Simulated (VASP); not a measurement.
Calculation: PBE GGA, VASP's PBE PAW potentials (set 64) (plane waves; VASP 6.6.1).

The input files of a VASP run:

### KPOINTS
```
Automatic mesh
0
Gamma
10 10 1
0 0 0
```

### INCAR
```
SYSTEM = Ta(110) slab
PREC = Normal
ENCUT = 400
EDIFF = 1E-6
NELM = 100
ALGO = Normal
LREAL = .FALSE.
LASPH = .TRUE.
ISMEAR = 1
SIGMA = 0.1
GGA = PE
LMAXMIX = 6
LWAVE = .FALSE.
LCHARG = .FALSE.
NELMIN = 4
LDIPOL = .TRUE.
IDIPOL = 3
DIPOL = 0.5 0.5 0.5
LVHAR = .TRUE.
LORBIT = 11
```

File POSCAR:
```
Ta(110) slab
1
    2.8748835825     0.0000000000     0.0000000000
   -0.9582945275     2.7104663608     0.0000000000
    0.0000000000     0.0000000000    29.1732192628
Ta
6
Direct
  0.7500000000   0.2500000000   0.3023213290
  0.2500000000   0.7500000000   0.3789106641
  0.7500000000   0.2500000000   0.4597867351
  0.2500000000   0.7500000000   0.5402132649
  0.7500000000   0.2500000000   0.6210893359
  0.2500000000   0.7500000000   0.6976786710
```

POTCAR, in this order: Ta_pv (PBE.64 set). Program: vasp_std. Read from the step before: WAVECAR.

Problem. What will the output report for the number of irreducible k-points (NKPTS), largest plane-wave count, number of space-group operations, FFT grid (NGX, NGY, NGZ)?

Solution. 
The number of irreducible k-points (NKPTS) is 31. The largest plane-wave count is 4182 and the number of space-group operations comes out as 8. The FFT grid (NGX, NGY, NGZ) is 14 × 14 × 144.

The cell is a thin slab with vacuum, built from Ta (bcc): (110) face.
